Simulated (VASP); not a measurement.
Output of a VASP run:

OUTCAR:
```
 ion  position               nearest neighbor table
   1  0.000  0.000  0.000-   2 2.46   2 2.46   2 2.46   2 2.46   2 2.49   2 2.49   2 2.49   2 2.49
  LATTYP: Found a simple orthorhombic cell.
 ALAT       =     2.8154870000
 B/A-ratio  =     1.0054352941
 C/A-ratio  =     1.0394194681
 Subroutine PRICEL returns:
 Original cell was already a primitive cell.
 Subroutine GETGRP returns: Found  8 space group operations
The static configuration has the point symmetry C_2v.
 The point group associated with its full space group is D_2h.
The dynamic configuration has the point symmetry C_2v.
The overall configuration has the point symmetry C_2v.
 Subroutine INISYM returns: Found  8 space group operations
 Subroutine IBZKPT returns following result:
 Found    294 irreducible k-points:

 Following reciprocal coordinates:
            Coordinates               Weight
  0.000000  0.000000  0.000000      1.000000
  0.083333  0.000000  0.000000      2.000000
  0.166667  0.000000  0.000000      2.000000
  0.250000  0.000000  0.000000      2.000000
  0.333333  0.000000  0.000000      2.000000
  0.416667  0.000000  0.000000      2.000000
  0.500000  0.000000  0.000000      1.000000
  0.000000  0.090909  0.000000      2.000000
  0.083333  0.090909  0.000000      4.000000
  0.166667  0.090909  0.000000      4.000000
  0.250000  0.090909  0.000000      4.000000
  0.333333  0.090909  0.000000      4.000000
  0.416667  0.090909  0.000000      4.000000
  0.500000  0.090909  0.000000      2.000000
  0.000000  0.181818  0.000000      2.000000
  0.083333  0.181818  0.000000      4.000000
  0.166667  0.181818  0.000000      4.000000
  0.250000  0.181818  0.000000      4.000000
  0.333333  0.181818  0.000000      4.000000
  0.416667  0.181818  0.000000      4.000000
  0.500000  0.181818  0.000000      2.000000
  0.000000  0.272727  0.000000      2.000000
  0.083333  0.272727  0.000000      4.000000
  0.166667  0.272727  0.000000      4.000000
  0.250000  0.272727  0.000000      4.000000
  0.333333  0.272727  0.000000      4.000000
  0.416667  0.272727  0.000000      4.000000
  0.500000  0.272727  0.000000      2.000000
  0.000000  0.363636  0.000000      2.000000
  0.083333  0.363636  0.000000      4.000000
  0.166667  0.363636  0.000000      4.000000
  0.250000  0.363636  0.000000      4.000000
  0.333333  0.363636  0.000000      4.000000
  0.416667  0.363636  0.000000      4.000000
  0.500000  0.363636  0.000000      2.000000
  0.000000  0.454545  0.000000      2.000000
  0.083333  0.454545  0.000000      4.000000
  0.166667  0.454545  0.000000      4.000000
  0.250000  0.454545  0.000000      4.000000
  0.333333  0.454545  0.000000      4.000000
   k-points           NKPTS =    294   k-points in BZ     NKDIM =    294   number of bands    NBANDS=     16
   number of dos      NEDOS =    301   number of ions     NIONS =      2
   total plane-waves  NPLWV =   6480
   dimension x,y,z NGX =    18 NGY =   20 NGZ =   18
   dimension x,y,z NGXF=    36 NGYF=   40 NGZF=   36
   ions per type =               2
   PREC   = accura    normal or accurate (medium, high low for compatibility)
   ISTART =      0    job   : 0-new  1-cont  2-samecut
   ICHARG =      2    charge: 1-file 2-atom 10-const
   ISPIN  =      2    spin polarized calculation?
   LNONCOLLINEAR =      F non collinear calculations
   LSORBIT =      F    spin-orbit coupling
   INIWAV =      1    electr: 0-lowe 1-rand  2-diag
   ENCUT  =  400.0 eV  29.40 Ry    5.42 a.u.   4.59  4.77  4.62*2*pi/ulx,y,z
   NELM   =    100;   NELMIN=  2; NELMDL= -5     # of ELM steps
   EDIFF  = 0.1E-05   stopping-criterion for ELM
   LREAL  =      F    real-space projection
   NLSPLINE    = F    spline interpolate recip. space projectors
   LMAXMIX     =    4 max onsite mixed and CHGCAR
   VOSKOWN=      0    Vosko Wilk Nusair interpolation
   EDIFFG = 0.1E-04   stopping-criterion for IOM
...
```

OSZICAR:
```
       N       E                     dE             d eps       ncg     rms          rms(c)
DAV:   1     0.198362424672E+03    0.19836E+03   -0.12586E+04 19080   0.154E+03
DAV:   2    -0.150064942818E+02   -0.21337E+03   -0.21179E+03 19584   0.454E+02
DAV:   3    -0.219918215828E+02   -0.69853E+01   -0.69419E+01 24960   0.934E+01
DAV:   4    -0.220838304513E+02   -0.92009E-01   -0.91975E-01 22408   0.110E+01
DAV:   5    -0.220858582013E+02   -0.20278E-02   -0.20277E-02 26328   0.127E+00    0.187E+01
DAV:   6    -0.190140419859E+02    0.30718E+01   -0.18501E+01 20848   0.517E+01    0.497E+00
DAV:   7    -0.190370594073E+02   -0.23017E-01   -0.29941E-01 21456   0.757E+00    0.300E+00
DAV:   8    -0.190369327130E+02    0.12669E-03   -0.20820E-02 25600   0.164E+00    0.108E+00
DAV:   9    -0.190316749008E+02    0.52578E-02   -0.29810E-02 23168   0.144E+00    0.323E-01
DAV:  10    -0.190326304453E+02   -0.95554E-03   -0.30046E-03 27896   0.585E-01    0.161E-01
DAV:  11    -0.190329901634E+02   -0.35972E-03   -0.36588E-03 24856   0.345E-01    0.111E-01
DAV:  12    -0.190332191584E+02   -0.22900E-03   -0.47760E-03 23712   0.435E-01    0.510E-02
DAV:  13    -0.190332724729E+02   -0.53314E-04   -0.40119E-04 23760   0.150E-01    0.315E-02
DAV:  14    -0.190332880558E+02   -0.15583E-04   -0.20771E-04 23248   0.782E-02    0.162E-02
DAV:  15    -0.190332923949E+02   -0.43390E-05   -0.15745E-04 23736   0.713E-02    0.323E-03
DAV:  16    -0.190332930715E+02   -0.67658E-06   -0.88654E-06 22584   0.219E-02
   1 F= -.19033293E+02 E0= -.19033468E+02  d E =0.524190E-03  mag=    -0.0000
```

### OUTCAR
```
------------------------ aborting loop because EDIFF is reached ----------------------------------------
  FORCE on cell =-STRESS in cart. coord.  units (eV):
  Direction    XX          YY          ZZ          XY          YZ          ZX
  --------------------------------------------------------------------------------------
  Total        0.8485566     -1.2473836      0.5192711      0.0000000      0.0000000      0.0000000
  in kB       58.2888993    -85.6850545     35.6696786      0.0000000      0.0000000      0.0000000
  external PRESSURE =       2.7578411 kB  Pullay stress =       0.0000000 kB
  volume of cell :       23.32
      direct lattice vectors                 reciprocal lattice vectors
     2.815487000  0.000000000  0.000000000     0.355178340  0.000000000  0.000000000
     0.000000000  2.926472000  0.000000000     0.000000000  0.341708378  0.000000000
     0.000000000  0.000000000  2.830790000     0.000000000  0.000000000  0.353258278
 POSITION                                       TOTAL-FORCE (eV/Angst)
 -----------------------------------------------------------------------------------
      0.00000      0.00000      0.00000         0.158694      0.000000      0.000000
      1.43461      1.46324      1.41539        -0.158694      0.000000      0.000000
 -----------------------------------------------------------------------------------
    total drift:                                0.000005     -0.000000      0.000012
  FREE ENERGIE OF THE ION-ELECTRON SYSTEM (eV)
  ---------------------------------------------------
  free  energy   TOTEN  =       -19.0332930715 eV

  energy  without entropy=      -19.0338172612  energy(sigma->0) =      -19.03346780

 total charge

# of ion       s       p       d       tot
------------------------------------------
    1        0.437   6.398   4.207  11.042
    2        0.437   6.398   4.207  11.042
--------------------------------------------------
tot          0.873  12.796   8.414  22.083

 magnetization (x)

# of ion       s       p       d       tot
------------------------------------------
    1        0.013   0.008   1.023   1.043
    2       -0.013  -0.008  -1.023  -1.043
--------------------------------------------------
tot          0.000   0.000   0.000   0.000
```
(Selected blocks of OUTCAR.)

### POSCAR
```
Cr
1
    2.8154870000     0.0000000000     0.0000000000
    0.0000000000     2.9264720000     0.0000000000
    0.0000000000     0.0000000000     2.8307900000
Cr
2
Direct
  0.0000000000   0.0000000000   0.0000000000
  0.5095430000   0.5000000000   0.5000000000
```

Problem. Write an INCAR and KPOINTS that could have produced this output.

Solution. Several could match; the one computed here: the input of the run itself, PBE GGA, plane waves, VASP's PBE PAW potentials (set 64).

**KPOINTS**
```
Automatic mesh
0
Gamma
12 11 12
0 0 0
```

### INCAR
```
SYSTEM = Cr
PREC = Accurate; ENCUT = 400; LREAL = .FALSE.
LASPH = .TRUE.
EDIFF = 1E-6; NELM = 100; ALGO = Normal
LMAXMIX = 4
ISMEAR = 1; SIGMA = 0.1
GGA = PE
MAGMOM = 1.5 -1.5
ISPIN = 2
ISIF = 2
LWAVE = .FALSE.; LCHARG = .FALSE.; LORBIT = 10
```

POTCAR, in this order: Cr_pv (PBE.64 set). Program: vasp_std.

The compound is Cr in the bcc, AFM order structure. The cell was not relaxed at this level.
